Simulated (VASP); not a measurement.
**A slab model of Mo(110)**

Wanted: what it costs to take an electron out of Mo(110), held as cut.

Main program and level: VASP 6.6.1; LDA; plane waves and PAW (Mo).

## 1. The structure

The cell holds 7 atoms: 7 Mo. Cell: a = 2.728 Å, b = 2.728 Å, c = 31.364 Å, α = 90.0°, β = 90.0°, γ = 70.5°. Vacuum lies along c.

As a file:

```cif
data_structure
_symmetry_space_group_name_H-M 'P 1'
_symmetry_Int_Tables_number 1
_cell_length_a 2.7280
_cell_length_b 2.7280
_cell_length_c 31.3643
_cell_angle_alpha 90.000
_cell_angle_beta 90.000
_cell_angle_gamma 70.529
_cell_volume 220.06
loop_
_atom_site_label
_atom_site_type_symbol
_atom_site_fract_x
_atom_site_fract_y
_atom_site_fract_z
_atom_site_occupancy
Mo1 Mo 0.00000 0.00000 0.28695 1
Mo2 Mo 0.50000 0.50000 0.35797 1
Mo3 Mo 0.00000 0.00000 0.42898 1
Mo4 Mo 0.50000 0.50000 0.50000 1
Mo5 Mo 0.00000 0.00000 0.57102 1
Mo6 Mo 0.50000 0.50000 0.64203 1
Mo7 Mo 0.00000 0.00000 0.71305 1
```

## 2. Vacuum level and density of states

A static run writes the electrostatic potential without exchange and correlation (LVHAR), which is flat in the vacuum and gives the level to count from. The dipole correction cancels the field that unlike faces would set up across the vacuum.

File INCAR:

```
SYSTEM = Mo
PREC = Normal
ENCUT = 300
EDIFF = 1E-06
NELM = 120
ISMEAR = -1
SIGMA = 0.1
LREAL = .FALSE.
ALGO = Fast
GGA = CA
NBANDS = 39
LASPH = .TRUE.
LORBIT = 11
LWAVE = .FALSE.
LCHARG = .TRUE.
IDIPOL = 3
LDIPOL = .TRUE.
DIPOL = 0.5 0.5 0.5
LVHAR = .TRUE.
LVACPOTAV = .TRUE.
LELF = .TRUE.
NEDOS = 1500
```

File POSCAR:

```
Mo
1.0
    2.2273863607     -1.5750000000      0.0000000000
    2.2273863607      1.5750000000      0.0000000000
    0.0000000000      0.0000000000     31.3643181644
Mo
7
Direct
    0.0000000000      0.0000000000      0.2869502838
    0.5000000000      0.5000000000      0.3579668559
    0.0000000000      0.0000000000      0.4289834279
    0.5000000000      0.5000000000      0.5000000000
    0.0000000000      0.0000000000      0.5710165721
    0.5000000000      0.5000000000      0.6420331441
    0.0000000000      0.0000000000      0.7130497162
```

File KPOINTS:

```
Automatic mesh
0
Gamma
16 16 1
0 0 0
```

File KPOINTS_OPT:

```
Line mode
14
Line-mode
Reciprocal
  0.00000000   0.00000000   0.00000000 GAMMA
  0.37500000  -0.37500000   0.00000000 X

  0.37500000  -0.37500000   0.00000000 X
  0.62500000   0.37500000   0.00000000 A1

  0.62500000   0.37500000   0.00000000 A1
  0.50000000   0.50000000   0.00000000 Y

  0.50000000   0.50000000   0.00000000 Y
  0.00000000   0.00000000   0.00000000 GAMMA
```

PAW data sets: Mo (LDA family, release 64).

Started as:

```
> mpirun -np 2 vasp_std
```

Log:

```text
[banner, memory and clock lines left out]
running    2 mpi-ranks, on    1 nodes
 distrk:  each k-point on    2 cores,    1 groups
 distr:  one band on    1 cores,    2 groups

 POSCAR found type information on POSCAR Mo
 POSCAR found :  1 types and       7 ions
 LDA part: xc-table for (Slater(with rela. corr.)+CA(PZ))
 , standard interpolation
|                                                                             |
|           W    W    AA    RRRRR   N    N  II  N    N   GGGG   !!!           |
|           W    W   A  A   R    R  NN   N  II  NN   N  G    G  !!!           |
|           W    W  A    A  R    R  N N  N  II  N N  N  G       !!!           |
|           W WW W  AAAAAA  RRRRR   N  N N  II  N  N N  G  GGG   !            |
|           WW  WW  A    A  R   R   N   NN  II  N   NN  G    G                |
|           W    W  A    A  R    R  N    N  II  N    N   GGGG   !!!           |
|                                                                             |
|     The number of bands has been changed from the values supplied in        |
|     The orbitals not found in the WAVECAR file will be initialized with     |
|     random numbers, which is usually adequate. For correlated               |
|     calculations, however, you should redo the groundstate calculation.     |
|     I found NBANDS = 39. Now, NBANDS = 40.                                  |
|                                                                             |

 POSCAR, INCAR and KPOINTS ok, starting setup
 FFT: planning ... GRIDC
 FFT: planning ... GRID_SOFT
 FFT: planning ... GRID
 WAVECAR not read
 entering main loop
       N       E                     dE             d eps       ncg     rms          rms(c)
DAV:   1     0.105494641037E+03    0.10549E+03   -0.12411E+04  5888   0.556E+02
DAV:   2    -0.776143426986E+02   -0.18311E+03   -0.16537E+03  7560   0.156E+02
DAV:   3    -0.882473775969E+02   -0.10633E+02   -0.98505E+01  7568   0.342E+01
DAV:   4    -0.885601374738E+02   -0.31276E+00   -0.30853E+00  6984   0.615E+00
DAV:   5    -0.885688859820E+02   -0.87485E-02   -0.87270E-02  7920   0.927E-01    0.369E+01
RMM:   6    -0.981673823255E+02   -0.95985E+01   -0.14679E+01  6845   0.112E+01    0.241E+01
RMM:   7    -0.194435436475E+03   -0.96268E+02   -0.49363E+01  9248   0.159E+01    0.536E+01
RMM:   8    -0.113423525648E+03    0.81012E+02   -0.26458E+01  7554   0.129E+01    0.262E+01
RMM:   9    -0.851879369951E+02    0.28236E+02   -0.12166E+01  6663   0.976E+00    0.968E+00
RMM:  10    -0.829491545331E+02    0.22388E+01   -0.19508E+00  6290   0.455E+00    0.564E+00
RMM:  11    -0.829082028270E+02    0.40952E-01   -0.37376E-01  7200   0.172E+00    0.530E+00
RMM:  12    -0.828469635317E+02    0.61239E-01   -0.75211E-02  7393   0.782E-01    0.492E+00
RMM:  13    -0.826429081741E+02    0.20406E+00   -0.11857E-01  6646   0.111E+00    0.362E+00
RMM:  14    -0.825113954470E+02    0.13151E+00   -0.96592E-02  6339   0.102E+00    0.253E+00
RMM:  15    -0.824170513249E+02    0.94344E-01   -0.13680E-01  6793   0.118E+00    0.109E+00
RMM:  16    -0.824041792012E+02    0.12872E-01   -0.48305E-02  6553   0.692E-01    0.284E-01
RMM:  17    -0.824050044916E+02   -0.82529E-03   -0.70846E-03  7694   0.254E-01    0.234E-01
RMM:  18    -0.824050941297E+02   -0.89638E-04   -0.13207E-03  7436   0.106E-01    0.212E-01
RMM:  19    -0.824046583121E+02    0.43582E-03   -0.23445E-03  6616   0.174E-01    0.111E-01
RMM:  20    -0.824046661875E+02   -0.78755E-05   -0.17568E-04  7065   0.541E-02    0.768E-02
RMM:  21    -0.824046952219E+02   -0.29034E-04   -0.42784E-05  7137   0.221E-02    0.415E-02
RMM:  22    -0.824048332272E+02   -0.13801E-03   -0.45433E-05  7261   0.164E-02    0.151E-02
RMM:  23    -0.824048537436E+02   -0.20516E-04   -0.79239E-06  6887   0.717E-03    0.153E-02
RMM:  24    -0.824048896306E+02   -0.35887E-04   -0.80350E-06  5644   0.474E-03    0.101E-02
RMM:  25    -0.824048944420E+02   -0.48113E-05   -0.23325E-06  4841   0.480E-03    0.368E-03
RMM:  26    -0.824048957489E+02   -0.13070E-05   -0.46296E-07  3596   0.235E-03    0.192E-03
RMM:  27    -0.824048971493E+02   -0.14004E-05   -0.27498E-07  3528   0.124E-03    0.637E-04
RMM:  28    -0.824048989460E+02   -0.17966E-05   -0.95068E-08  2373   0.837E-04    0.984E-04
RMM:  29    -0.824048999289E+02   -0.98296E-06   -0.36155E-08  1603   0.729E-04
|                                                                             |
|           W    W    AA    RRRRR   N    N  II  N    N   GGGG   !!!           |
|           W    W   A  A   R    R  NN   N  II  NN   N  G    G  !!!           |
|           W    W  A    A  R    R  N N  N  II  N N  N  G       !!!           |
|           W WW W  AAAAAA  RRRRR   N  N N  II  N  N N  G  GGG   !            |
|           WW  WW  A    A  R   R   N   NN  II  N   NN  G    G                |
|           W    W  A    A  R    R  N    N  II  N    N   GGGG   !!!           |
|                                                                             |
|     Did not find any points to average over, which means that no vacuum     |
|     field-free region was found. Please increase the size of  your cell     |
|     in the dimension of the dipole correction to obtain accurate            |
|     workfunction values.                                                    |
|                                                                             |

   1 F= -.82404900E+02 E0= -.82315187E+02  d E =-.179426E+00
 Start KPOINTS_OPT (optional k-point list driver)
k-point batch [1-56\56]
       N       E                     dE             ncg
DAV:   1     0.665870225242E+04   -0.53740E+05     4552
DAV:   2    -0.338719467869E+04   -0.10046E+05     5840
DAV:   3    -0.397625334480E+04   -0.58906E+03     5856
DAV:   4    -0.399198735956E+04   -0.15734E+02     5552
DAV:   5    -0.399241973911E+04   -0.43238E+00     5952
DAV:   6    -0.399242940692E+04   -0.96678E-02     5856
DAV:   7    -0.399242963442E+04   -0.22750E-03     5808
DAV:   8    -0.399242964133E+04   -0.69046E-05     4368
DAV:   9    -0.399242964172E+04   -0.39387E-06     3616
```

Run time: 83 s. Hardware: 2 MPI ranks of Intel Xeon 6975P-C (Granite Rapids), shared host; peak memory 0.56 GiB; 2.8 min of CPU time.

The logs omit lines about the potential files and the build; timing stands in the text.

Parts of OUTCAR (step 2):

```text
ion  position               nearest neighbor table
   1  0.000  0.000  0.287-   2 2.73   2 2.73   2 3.15   2 3.15
   2  0.500  0.500  0.358-   3 2.73   3 2.73   1 2.73   1 2.73   3 3.15   3 3.15   1 3.15   1 3.15

  LATTYP: Found a base centered orthorhombic cell.
 ALAT       =     3.1500000000
 B/A-ratio  =     1.4142135623
 C/A-ratio  =     9.9569264014

 Subroutine GETGRP returns: Found  8 space group operations
 (whereof  8 operations were pure point group operations)

The static configuration has the point symmetry D_2h.

 Found     73 irreducible k-points:

   k-points           NKPTS =     73   k-points in BZ     NKDIM =     73   number of bands    NBANDS=     40

   dimension x,y,z NGX =    12 NGY =   12 NGZ =  140
   dimension x,y,z NGXF=    24 NGYF=   24 NGZF=  280

   ENCUT  =  300.0 eV  22.05 Ry    4.70 a.u.   3.85  3.85 44.29*2*pi/ulx,y,z

   NELECT =      42.0000    total number of electrons

 k-points in reciprocal lattice and weights: Automatic mesh
   0.00000000  0.00000000  0.00000000       0.004
   0.06250000  0.00000000  0.00000000       0.016
   0.12500000  0.00000000  0.00000000       0.016
   0.18750000  0.00000000  0.00000000       0.016
   0.25000000  0.00000000  0.00000000       0.016
   0.31250000  0.00000000  0.00000000       0.016
   0.37500000  0.00000000  0.00000000       0.016
   0.43750000  0.00000000  0.00000000       0.016
   0.50000000  0.00000000  0.00000000       0.008
[...]
-0.43750000  0.43750000  0.00000000       0.008
   0.50000000  0.50000000  0.00000000       0.004

 dipolmoment           0.000000      0.000000     -0.000000 electrons x Angstroem

 average (electrostatic) potential at core
       1 -42.6816       2 -42.8645       3 -42.7952       4 -42.8097       5 -42.7952
       6 -42.8645       7 -42.6816

 E-fermi :   0.9339

 k-point     1 :       0.0000    0.0000    0.0000
  band No.  band energies     occupation
    ...
     18      -0.4622      2.00000
     19      -0.2801      1.99999
     20      -0.1191      1.99995
     21       0.2575      1.99769
     22       0.7695      1.67603
     23       1.1208      0.26711
     24       1.6358      0.00179
     25       2.0082      0.00004
     26       2.0529      0.00003
     27       2.1902      0.00001
    ...

 k-point     2 :       0.0625    0.0000    0.0000
  band No.  band energies     occupation
    ...
     18      -0.3962      2.00000
     19      -0.2853      1.99999
     20      -0.1679      1.99997
     21       0.4051      1.98994
     22       0.5380      1.96252
     23       1.2826      0.05935
     24       1.3222      0.04035
     25       1.7878      0.00039
     26       1.9034      0.00012
     27       1.9652      0.00007
    ...

 k-point     3 :       0.1250    0.0000    0.0000
  band No.  band energies     occupation
    ...
     20      -0.0372      1.99988
     21       0.2248      1.99834
     22       0.5768      1.94527
     23       0.9132      1.10295
     24       0.9853      0.74850
     25       1.6760      0.00120
     26       1.7703      0.00047
     27       1.8253      0.00027
     28       2.0203      0.00004
     29       2.0758      0.00002
    ...

  Total      -13.4238310    -12.6376571    -10.1460701      0.0000000      0.0000000      0.0000000
  in kB      -97.7338704    -92.0100336    -73.8697248      0.0000000      0.0000000      0.0000000
  external PRESSURE =     -87.8712096 kB  Pullay stress =       0.0000000 kB

  energy-cutoff  :      300.00
  volume of cell :      220.06
      direct lattice vectors                 reciprocal lattice vectors
     2.227386361 -1.575000000  0.000000000     0.224478343 -0.317460317  0.000000000
     2.227386361  1.575000000  0.000000000     0.224478343  0.317460317  0.000000000
     0.000000000  0.000000000 31.364318164     0.000000000  0.000000000  0.031883365

 POSITION                                       TOTAL-FORCE (eV/Angst)
 -----------------------------------------------------------------------------------
      0.00000      0.00000      9.00000        -0.000000      0.000000      1.158975
      2.22739      0.00000     11.22739         0.000000      0.000000     -0.628626
      0.00000      0.00000     13.45477         0.000000      0.000000     -0.015678
      2.22739      0.00000     15.68216         0.000000      0.000000      0.000000
      0.00000      0.00000     17.90955         0.000000      0.000000      0.015678
      2.22739      0.00000     20.13693         0.000000      0.000000      0.628626
      0.00000      0.00000     22.36432        -0.000000      0.000000     -1.158975
 -----------------------------------------------------------------------------------
    total drift:                                0.000000      0.000000     -0.000000

  FREE ENERGIE OF THE ION-ELECTRON SYSTEM (eV)
  ---------------------------------------------------
  free  energy   TOTEN  =       -82.4048999289 eV

  energy  without entropy=      -82.2254739913  energy(sigma->0) =      -82.31518696

 vacuum level on the upper side and lower side of the slab         5.915         5.915

 total charge
# of ion       s       p       d       tot
------------------------------------------
    1        0.501   0.392   4.272   5.165
    2        0.521   0.549   4.337   5.407
    3        0.522   0.555   4.341   5.418
    4        0.524   0.561   4.330   5.414
    5        0.522   0.555   4.341   5.418
    6        0.521   0.549   4.337   5.407
    7        0.501   0.392   4.272   5.165
--------------------------------------------------
tot          3.612   3.554  30.229  37.394

[... 3 further parts left out ...]
```

The data set Mo keeps the semicore shell frozen, which is cheaper and a little less accurate.

This step gave:

| Property | Result |
| --- | --- |
| electronic steps | 29 |
| electrons | 42 |
| free energy (TOTEN) | -82.4049 eV |
| energy at zero smearing | -82.3152 eV |
| Fermi energy | 0.9339 eV |
| metallic | yes |
| DOS at the Fermi level | 5.354 states/eV/cell |
| dipole moment | 0, 0, 0 e·Å |
| vacuum levels | 5.915, 5.915 eV |
| work functions of the upper and lower face | 4.981, 4.981 eV |

Electronic bands along the path, in eV, zero at the Fermi level; # counts the bands kept:

| point | #17 | #18 | #19 | #20 | #21 | #22 | #23 | #24 |
| --- | --- | --- | --- | --- | --- | --- | --- | --- |
| Γ | -1.42 | -1.40 | -1.21 | -1.05 | -0.68 | -0.16 | 0.19 | 0.70 |
| 0.54 of the way | -1.87 | -1.64 | -1.47 | -1.26 | -1.26 | -0.89 | -0.15 | 0.23 |
| X | -1.21 | -1.14 | -0.28 | 0.24 | 0.31 | 0.75 | 1.68 | 1.75 |
| 0.46 of the way | -0.75 | -0.05 | 0.34 | 1.16 | 1.17 | 1.37 | 1.42 | 1.52 |
| A1 | -1.21 | -1.14 | -0.28 | 0.24 | 0.31 | 0.75 | 1.68 | 1.75 |
| 0.46 of the way | -0.65 | -0.35 | 0.58 | 0.85 | 1.18 | 1.27 | 1.35 | 1.36 |
| Y | -0.50 | 0.39 | 0.48 | 0.86 | 0.91 | 1.09 | 1.30 | 1.46 |
| 0.54 of the way | -1.04 | -0.96 | -0.89 | -0.81 | -0.79 | -0.63 | -0.54 | -0.09 |
| Γ | -1.42 | -1.40 | -1.21 | -1.05 | -0.68 | -0.16 | 0.19 | 0.70 |

The density of states has structure finer than the step of the table below, so its rows give means over 1 eV, whole bins alone (the curve runs from -8.01 to 7.91 eV). Peaks (eV: height): total -3.9: 9.44, -2.8: 11.8, -1.7: 11.2, 2.2: 13.0; Mo s -4.7: 1.53, -1.7: 0.366; Mo p -3.8: 0.689, -2.8: 0.777, -1.7: 1.25; Mo d -2.8: 9.93, -1.7: 8.55, 2.2: 12.0.

Means over bins of 0.059 eV. The density of states by energy, zero at the Fermi level; means over each step; values in states/eV/cell:

| energy (eV) | total | Mo s | Mo p | Mo d |
| --- | --- | --- | --- | --- |
| -7 | 0.135 | 0.101 | 0.00450 | 5.1e-4 |
| -6 | 0.595 | 0.387 | 0.0457 | 0.0397 |
| -5 | 4.46 | 1.14 | 0.252 | 2.46 |
| -4 | 8.58 | 1.19 | 0.598 | 5.76 |
| -3 | 9.89 | 0.212 | 0.642 | 8.29 |
| -2 | 9.26 | 0.260 | 0.879 | 7.30 |
| -1 | 6.47 | 0.241 | 0.829 | 4.53 |
| 0 | 5.91 | 0.150 | 0.582 | 4.38 |
| 1 | 9.46 | 0.125 | 0.457 | 8.07 |
| 2 | 11.9 | 0.122 | 0.312 | 10.9 |
| 3 | 6.44 | 0.182 | 0.379 | 5.45 |
| 4 | 2.98 | 0.123 | 0.293 | 2.27 |
| 5 | 1.56 | 0.0948 | 0.291 | 0.947 |
| 6 | 1.15 | 0.0733 | 0.299 | 0.570 |
| 7 | 0.667 | 0.0430 | 0.208 | 0.268 |

The planar average of the electrostatic potential oscillates, so the rows of the table below give means over windows of 2.24 Å about each position, cut where the curve ends. Its maxima inside the range that stand out by 2 % of the span (Å: eV): 10.1: -1.81, 12.3: -1.96, 14.6: -1.89, 16.8: -1.89, 19.0: -1.96, 21.3: -1.81. Its minima: 9.0: -10.7, 11.2: -11.2, 13.4: -11.1, 15.7: -11.1, 17.9: -11.1, 20.2: -11.2, 22.4: -10.7.

Zero at the Fermi level. The planar average of the electrostatic potential by height; means over each step:

| height (Å) | planar average of the electrostatic potential (eV) |
| --- | --- |
| 1.12 | 4.98 |
| 3.36 | 4.98 |
| 5.60 | 4.93 |
| 7.84 | -1.08 |
| 10.08 | -6.69 |
| 12.32 | -6.86 |
| 14.56 | -6.80 |
| 16.80 | -6.80 |
| 19.04 | -6.86 |
| 21.28 | -6.69 |
| 23.52 | -1.11 |
| 25.76 | 4.93 |
| 28.00 | 4.98 |
| 30.24 | 4.98 |

Density of states in the PAW spheres, an atom over height of the layer and energy from the Fermi level.

Ten even steps from '0' (0.00 states/eV) to '9' (1.53 states/eV), each cell a mean:
```
7555557
6333336
6332336
6332336
8444448
9789879
7788877
7766677
9988899
6999996
5766675
6867686
4877784
2666662
1344431
0111110
0000000
0000000
0000000
0000000
0000000
0000000
```
Columns: height of the layer (Å) from 9 to 22.4; rows upwards: energy from the Fermi level (eV) from -7.9 to 0.5.

Force by atom:

| atom | x (eV/Å) | y (eV/Å) | z (eV/Å) | size |
| --- | --- | --- | --- | --- |
| Mo1 | 0.00 | 0.00 | 1.16 | 1.16 |
| Mo2 | 0.00 | 0.00 | -0.63 | 0.63 |
| Mo3 | 0.00 | 0.00 | -0.02 | 0.02 |
| Mo4 | 0.00 | 0.00 | 0.00 | 0.00 |
| Mo5 | 0.00 | 0.00 | 0.02 | 0.02 |
| Mo6 | 0.00 | 0.00 | 0.63 | 0.63 |
| Mo7 | 0.00 | 0.00 | -1.16 | 1.16 |

Electrostatic potential energy in the ca plane at fractional y = 0.000, with atoms of Mo within 0.2 Å of it. With pseudopotentials it is smooth inside the atoms' cores, unlike the true potential.

Values in eV, 5 rows by 16 columns, each cell a mean:
```
  1 -11 -24  -5   1  -2 -22 -16   1   1 -13 -23  -4   5   6   6
 -1  -3 -11   0  -1   1  -9  -5   0   0  -4 -10   1   5   6   6
 -1   1  -4   1  -2   1  -3  -1   0  -1   0  -3   3   6   6   6
  0  -6 -16  -2   0   0 -15  -9   0   0  -7 -15   0   5   6   6
  1 -13 -26  -6   1  -2 -24 -18   1   1 -15 -25  -5   5   6   6
```
Columns run along c (16.0 Å, from fractional 0.36 to 0.87 of the cell; values clipped at the 3rd and 97th percentile), rows up along a (2.7 Å). Atoms in or near the plane, at fractional coordinates: Mo at (0.43, 0.00), Mo at (0.57, 0.00), Mo at (0.71, 0.00).

ELF in the ca plane at fractional y = 0.000, with atoms of Mo within 0.2 Å of it. It is the smooth field of the valence electrons, not physical close to the nuclei.

Ten even steps from '0' (0.00) to '9' (0.50), each cell a mean:
```
78852000258878852000258878973000111110000000
67853111368767863111358767874211222211000700
77985555689777886555589777886566655431108000
78998777899777998777899877898678887632104000
77986666699777897666689877886567666431000000
67864333478767874333468767885333333221000000
78852000258877862000258877973000111110003000
89852000258888852000158988973000011110000000
```
Columns run along c (16.0 Å, from fractional 0.36 to 0.87 of the cell), rows up along a (2.7 Å). Atoms in or near the plane, at fractional coordinates: Mo at (0.43, 0.00), Mo at (0.57, 0.00), Mo at (0.71, 0.00).

Valence density in the ca plane at fractional y = 0.000, with atoms of Mo within 0.2 Å of it. It is the smooth field of the valence electrons, not physical close to the nuclei.

Ten even steps from '0' (0.0 e/Å³) to '9' (1.2 e/Å³), each cell a mean:
```
22224787532222224687532222223588630000000000
22223565322222223566422222223466420000000000
22222343222222222343222222222344310000000000
22222222222222222222222222222222210000000000
22222333222222222233222222222233210000000000
22223454322222222455322222222355310000000000
22224676422222223577532222223577520000000000
12235898532222224798632212224689731000000000
```
Columns run along c (16.0 Å, from fractional 0.36 to 0.87 of the cell), rows up along a (2.7 Å). Atoms in or near the plane, at fractional coordinates: Mo at (0.43, 0.00), Mo at (0.57, 0.00), Mo at (0.71, 0.00).

The map of layer states is cut here 0.5 eV above the Fermi level, so it leaves out the states above that.

The vacuum level lies 4.98 eV above the Fermi level at the upper face; both faces agree, as the slab has next to no dipole.

The program found no field-free point at its default tolerance, but its printed level agrees with the flat part of the planar average.

On this mesh the fine structure of the density of states is sampling noise, and high empty states may be cut by the number of bands.

## 3. Putting the energies together

This step: slab, LDA; plane waves and PAW (VASP 6.6.1).

Derived from the runs above.

## 4. Outcome

| Item | Value |
| --- | --- |
| work function of the clean slab | 4.98 eV |

**Reading.** The work function is 4.98 eV at both faces. No atom was relaxed. The cell in the plane was kept as given and was not relaxed here.

[Lines on the potential files, build, host, timing and source positions are cut from VASP's logs without a mark.]

[Logs are printed without paths, hosts, clocks, repeated set-up lines and the standing remarks that a program may print on its own settings, such as how far it seeks lower states.]

[Hosts, paths, dates, database ids (printed as entryN), source tags and the programs' standing remarks are cut or masked in the printed files.]

[Runs that stopped without an error message from VASP are left out.]

[In band tables of VASP the shares of atoms and orbitals are scaled to a sum of 1 inside the atoms' spheres.]
